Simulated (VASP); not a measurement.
Here is the system:

```xyz
8
Lattice="9.5694 0.0000 0.0000 0.0000 3.9067 0.0000 0.0000 0.0000 23.8739" Properties=species:S:1:pos:R:3 pbc="T T T"
Ca     7.9745     0.9767     7.9898
Ca     1.5949     2.9300     9.1175
Ca     4.7847     0.9767    10.2453
Ca     7.9745     2.9300    11.3731
Ca     1.5949     0.9767    12.5008
Ca     4.7847     2.9300    13.6286
Ca     7.9745     0.9767    14.7564
Ca     1.5949     2.9300    15.8841
```

These are PBE GGA, VASP's PBE PAW potentials (set 64) (plane waves; VASP 6.6.1) values and carry that method's errors. Run with PREC = Normal, EDIFF = 1E-5, 400 eV cut-off, 3×7×1 Γ-centred mesh, first-order Methfessel-Paxton smearing of 0.10 eV, potentials Ca_sv.

### Question
The ions are relaxed. Predict the relaxed structure.

### Answer

```xyz
8
Lattice="9.5694 0.0000 0.0000 0.0000 3.9067 0.0000 0.0000 0.0000 23.8739" Properties=species:S:1:pos:R:3 pbc="T T T"
Ca     7.9237     0.9767     8.1065
Ca     1.5243     2.9300     9.1529
Ca     4.7812     0.9767    10.2617
Ca     7.9659     2.9300    11.3699
Ca     1.6034     0.9767    12.5039
Ca     4.7881     2.9300    13.6122
Ca     8.0451     0.9767    14.7210
Ca     1.6456     2.9300    15.7674
```

### Question
How much energy does the relaxation gain?

### Answer
The energy (σ→0) changes by -3.3 meV/atom, in 10 ionic steps.

```json
[
 {"step": "1", "E(σ→0) (eV)": "-12.9787", "max force (eV/Å)": "0.134", "pressure (GPa)": "-0.17", "volume (Å³)": "892.51"},
 {"step": "2", "E(σ→0) (eV)": "-12.9825", "max force (eV/Å)": "0.124", "pressure (GPa)": "-0.17", "volume (Å³)": "892.51"},
 {"step": "3", "E(σ→0) (eV)": "-12.9911", "max force (eV/Å)": "0.093", "pressure (GPa)": "-0.15", "volume (Å³)": "892.51"},
 {"step": "4", "E(σ→0) (eV)": "-12.9947", "max force (eV/Å)": "0.077", "pressure (GPa)": "-0.11", "volume (Å³)": "892.51"},
 {"step": "5", "E(σ→0) (eV)": "-12.9956", "max force (eV/Å)": "0.056", "pressure (GPa)": "-0.13", "volume (Å³)": "892.51"},
 {"step": "6", "E(σ→0) (eV)": "-12.9974", "max force (eV/Å)": "0.050", "pressure (GPa)": "-0.12", "volume (Å³)": "892.51"},
 {"step": "7", "E(σ→0) (eV)": "-13.0015", "max force (eV/Å)": "0.033", "pressure (GPa)": "-0.10", "volume (Å³)": "892.51"},
 {"step": "8", "E(σ→0) (eV)": "-13.0029", "max force (eV/Å)": "0.069", "pressure (GPa)": "-0.05", "volume (Å³)": "892.51"},
 {"step": "9", "E(σ→0) (eV)": "-13.0034", "max force (eV/Å)": "0.054", "pressure (GPa)": "-0.07", "volume (Å³)": "892.51"},
 {"step": "10", "E(σ→0) (eV)": "-13.0048", "max force (eV/Å)": "0.021", "pressure (GPa)": "-0.07", "volume (Å³)": "892.51"}
]
```

The cell is a thin slab with vacuum, built from Ca (fcc): (211) face.
